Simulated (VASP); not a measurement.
All values below come from r2SCAN+rVV10, VASP's PBE PAW potentials (set 64) (plane waves; VASP).

VASP ran on this input.

**INCAR**
```
ALGO  =  Normal
BPARAM  =  11.95
CPARAM  =  0.0093
EDIFF  =  1E-7
ENCUT  =  520
ISIF  =  2
ISMEAR  =  0
LASPH  =  .TRUE.
LCHARG  =  .FALSE.
LMIXTAU  =  .TRUE.
LREAL  =  .FALSE.
LUSE_VDW  =  .TRUE.
LWAVE  =  .FALSE.
METAGGA  =  R2SCAN
NELM  =  100
PREC  =  Accurate
SIGMA  =  0.05
SYSTEM  =  Li2S
```

### KPOINTS
```
Automatic mesh
0
Gamma
7 7 7
0 0 0
```

POSCAR:
```
Li2S
1
    0.0000000000     2.8025624071     2.8025624071
    2.8025624071     0.0000000000     2.8025624071
    2.8025624071     2.8025624071     0.0000000000
Li S
2 1
Direct
  0.2500000000   0.2500000000   0.2500000000
  0.7500000000   0.7500000000   0.7500000000
  0.0000000000   1.0000000000   0.0000000000
```

POTCAR, in this order: Li_sv S (PBE.64 set). Program: vasp_std.

What VASP printed:

**OUTCAR**
```
 ion  position               nearest neighbor table
   1  0.250  0.250  0.250-   3 2.43   3 2.43   3 2.43   3 2.43
   2  0.750  0.750  0.750-   3 2.43   3 2.43   3 2.43   3 2.43
   3  0.000  0.000  0.000-   2 2.43   2 2.43   2 2.43   1 2.43   2 2.43   1 2.43   1 2.43   1 2.43
  LATTYP: Found a face centered cubic cell.
 ALAT       =     5.6051248142
 Subroutine PRICEL returns:
 Original cell was already a primitive cell.
 Subroutine GETGRP returns: Found 48 space group operations
The static configuration has the point symmetry O_h .
The dynamic configuration has the point symmetry O_h .
 Subroutine INISYM returns: Found 48 space group operations
 Subroutine IBZKPT returns following result:
 Found     20 irreducible k-points:

 Following reciprocal coordinates:
            Coordinates               Weight
  0.000000  0.000000  0.000000      1.000000
  0.142857  0.000000  0.000000      8.000000
  0.285714  0.000000  0.000000      8.000000
  0.428571  0.000000  0.000000      8.000000
  0.142857  0.142857  0.000000      6.000000
  0.285714  0.142857  0.000000     24.000000
  0.428571  0.142857  0.000000     24.000000
 -0.428571  0.142857  0.000000     24.000000
 -0.285714  0.142857  0.000000     24.000000
 -0.142857  0.142857  0.000000     12.000000
  0.285714  0.285714  0.000000      6.000000
  0.428571  0.285714  0.000000     24.000000
 -0.428571  0.285714  0.000000     24.000000
 -0.285714  0.285714  0.000000     12.000000
  0.428571  0.428571  0.000000      6.000000
 -0.428571  0.428571  0.000000     12.000000
  0.428571  0.285714  0.142857     24.000000
 -0.428571  0.285714  0.142857     48.000000
 -0.428571  0.428571  0.142857     24.000000
 -0.285714  0.428571  0.142857     24.000000
   k-points           NKPTS =     20   k-points in BZ     NKDIM =     20   number of bands    NBANDS=     10
   number of dos      NEDOS =    301   number of ions     NIONS =      3
   total plane-waves  NPLWV =  27000
   dimension x,y,z NGX =    30 NGY =   30 NGZ =   30
   dimension x,y,z NGXF=    60 NGYF=   60 NGZF=   60
   ions per type =               2   1
   PREC   = accura    normal or accurate (medium, high low for compatibility)
   ISTART =      0    job   : 0-new  1-cont  2-samecut
   ICHARG =      2    charge: 1-file 2-atom 10-const
   ISPIN  =      1    spin polarized calculation?
   LNONCOLLINEAR =      F non collinear calculations
   LSORBIT =      F    spin-orbit coupling
   INIWAV =      1    electr: 0-lowe 1-rand  2-diag
   ENCUT  =  520.0 eV  38.22 Ry    6.18 a.u.   7.37  7.37  7.37*2*pi/ulx,y,z
   NELM   =    100;   NELMIN=  2; NELMDL= -5     # of ELM steps
   EDIFF  = 0.1E-06   stopping-criterion for ELM
   LREAL  =      F    real-space projection
   NLSPLINE    = F    spline interpolate recip. space projectors
   LMAXMIX     =    2 max onsite mixed and CHGCAR
   VOSKOWN=      0    Vosko Wilk Nusair interpolation
   EDIFFG = 0.1E-05   stopping-criterion for IOM
   NSW    =      0    number of steps for IOM
   NBLOCK =      1;   KBLOCK =      1    inner block; outer block
   IBRION =     -1    ionic relax: 0-MD 1-quasi-New 2-CG
   NFREE  =      0    steps in history (QN), initial steepest desc. (CG)
   ISIF   =      2    stress and relaxation
   ISYM   =      2    0-nonsym 1-usesym 2-fastsym
   TEIN   =    0.0    initial temperature
   TEBEG  =    0.0;   TEEND  =   0.0 temperature during run
   SMASS  =  -3.00    Nose mass-parameter (am)
   PSTRESS=    0.0 pullay stress
   NELECT =      12.0000    total number of electrons
   EFERMI =   0.00;   METHOD = LEGACY
   ISMEAR =     0;   SIGMA  =   0.05  broadening in eV -4-tet -1-fermi 0-gaus
   IALGO  =     38    algorithm
   LDIAG  =      T    sub-space diagonalisation (order eigenvalues)
   IMIX   =      4    mixing-type and parameters
     AMIX     =   0.40;   BMIX     =  1.00
...
```

**OSZICAR**
```
       N       E                     dE             d eps       ncg     rms          rms(c)
DAV:   1     0.393073780156E+02    0.39307E+02   -0.57918E+03   400   0.118E+03
DAV:   2    -0.119553025376E+02   -0.51263E+02   -0.49647E+02   480   0.220E+02
DAV:   3    -0.188547724804E+02   -0.68995E+01   -0.68772E+01   712   0.624E+01
DAV:   4    -0.190978730002E+02   -0.24310E+00   -0.24284E+00   610   0.149E+01
DAV:   5    -0.191039670405E+02   -0.60940E-02   -0.60936E-02   592   0.191E+00    0.416E+00
DAV:   6    -0.169606581936E+02    0.21433E+01   -0.79723E-01   594   0.752E+00    0.430E+00
DAV:   7    -0.168618124055E+02    0.98846E-01   -0.30387E-01   432   0.621E+00    0.149E+00
DAV:   8    -0.178001090925E+02   -0.93830E+00   -0.44558E-01   460   0.567E+00    0.114E+00
DAV:   9    -0.169856129930E+02    0.81450E+00   -0.18356E-01   404   0.511E+00    0.688E-01
DAV:  10    -0.167513096042E+02    0.23430E+00   -0.15291E-01   472   0.523E+00    0.182E-01
DAV:  11    -0.167520587764E+02   -0.74917E-03   -0.33164E-03   550   0.795E-01    0.190E-01
DAV:  12    -0.170361888411E+02   -0.28413E+00   -0.10481E-01   400   0.481E+00    0.285E-01
DAV:  13    -0.170334058539E+02    0.27830E-02   -0.14895E-02   402   0.177E+00    0.368E-01
DAV:  14    -0.170114231671E+02    0.21983E-01   -0.43111E-03   404   0.957E-01    0.437E-01
DAV:  15    -0.170229426190E+02   -0.11519E-01   -0.21787E-03   406   0.513E-01    0.669E-01
DAV:  16    -0.170371633083E+02   -0.14221E-01   -0.88555E-03   400   0.114E+00    0.162E-01
DAV:  17    -0.170496855037E+02   -0.12522E-01   -0.64690E-03   400   0.975E-01    0.172E-01
DAV:  18    -0.170512971261E+02   -0.16116E-02   -0.18980E-03   414   0.633E-01    0.181E-01
DAV:  19    -0.170513310407E+02   -0.33915E-04   -0.97116E-04   424   0.429E-01    0.302E-02
DAV:  20    -0.170513269567E+02    0.40841E-05   -0.10275E-04   540   0.137E-01    0.485E-02
DAV:  21    -0.170514313072E+02   -0.10435E-03   -0.71925E-05   418   0.108E-01    0.156E-02
DAV:  22    -0.170514922199E+02   -0.60913E-04   -0.23630E-05   406   0.789E-02    0.114E-02
DAV:  23    -0.170514958984E+02   -0.36785E-05   -0.34728E-06   456   0.224E-02    0.455E-03
DAV:  24    -0.170514982026E+02   -0.23042E-05   -0.10994E-06   510   0.122E-02    0.270E-03
DAV:  25    -0.170514981634E+02    0.39241E-07   -0.16254E-07   420   0.603E-03
   1 F= -.17051498E+02 E0= -.17051498E+02  d E =-.101696E-13
```

**OUTCAR**
```
------------------------ aborting loop because EDIFF is reached ----------------------------------------
  FORCE on cell =-STRESS in cart. coord.  units (eV):
  Direction    XX          YY          ZZ          XY          YZ          ZX
  --------------------------------------------------------------------------------------
  Total        0.3935991      0.3935991      0.3935991      0.0000000      0.0000000      0.0000000
  in kB       14.3241492     14.3241492     14.3241492      0.0000000      0.0000000      0.0000000
  external PRESSURE =      14.3241492 kB  Pullay stress =       0.0000000 kB
  volume of cell :       44.02
      direct lattice vectors                 reciprocal lattice vectors
     0.000000000  2.802562407  2.802562407    -0.178408159  0.178408159  0.178408159
     2.802562407  0.000000000  2.802562407     0.178408159 -0.178408159  0.178408159
     2.802562407  2.802562407  0.000000000     0.178408159  0.178408159 -0.178408159
 POSITION                                       TOTAL-FORCE (eV/Angst)
 -----------------------------------------------------------------------------------
      1.40128      1.40128      1.40128        -0.000000     -0.000000      0.000000
      4.20384      4.20384      4.20384         0.000000      0.000000      0.000000
      0.00000      0.00000      0.00000         0.000000     -0.000000     -0.000000
 -----------------------------------------------------------------------------------
    total drift:                                0.000000     -0.000000      0.000000
  FREE ENERGIE OF THE ION-ELECTRON SYSTEM (eV)
  ---------------------------------------------------
  free  energy   TOTEN  =       -17.0514981634 eV

  energy  without entropy=      -17.0514981634  energy(sigma->0) =      -17.05149816
```
(Selected blocks of OUTCAR.)

File OUTCAR:
```
 val. band max:        1.4951000792   @ k =   0.0000   0.0000   0.0000

 cond. band min:       5.4204541324   @ k =   0.4286   0.4286   0.0000


 Fermi energy:         1.7395824425

 k-point     1 :       0.0000    0.0000    0.0000
  band No.  band energies     occupation
      1     -43.9840      2.00000
      2     -43.9338      2.00000
      3     -10.1221      2.00000
      4       1.4951      2.00000
      5       1.4951      2.00000
      6       1.4951      2.00000
      7       6.7307      0.00000
      8       8.3971      0.00000
      9       8.3971      0.00000
     10       8.3974      0.00000

 k-point     2 :       0.1429    0.0000    0.0000
  band No.  band energies     occupation
      1     -43.9812      2.00000
      2     -43.9360      2.00000
      3     -10.0413      2.00000
      4       0.7221      2.00000
      5       1.3749      2.00000
      6       1.3750      2.00000
      7       7.2476      0.00000
      8       8.7166      0.00000
      9       8.7169      0.00000
     10       8.9340      0.00000

 k-point     3 :       0.2857    0.0000    0.0000
  band No.  band energies     occupation
      1     -43.9737      2.00000
      2     -43.9424      2.00000
      3      -9.8447      2.00000
      4      -0.5910      2.00000
      5       1.1371      2.00000
      6       1.1371      2.00000
      7       8.0035      0.00000
      8       8.9691      0.00000
      9       8.9693      0.00000
     10      10.0551      0.00000

 k-point     4 :       0.4286    0.0000    0.0000
  band No.  band energies     occupation
      1     -43.9632      2.00000
      2     -43.9520      2.00000
      3      -9.6687      2.00000
      4      -1.4492      2.00000
      5       0.9711      2.00000
      6       0.9711      2.00000
      7       8.5703      0.00000
      8       8.7262      0.00000
      9       8.7264      0.00000
     10      10.7176      0.00000

 k-point     5 :       0.1429    0.1429    0.0000
...
```

The compound is Li2S in the antifluorite structure. This cell is one point of a volume scan, at 0.97 of the reference volume.
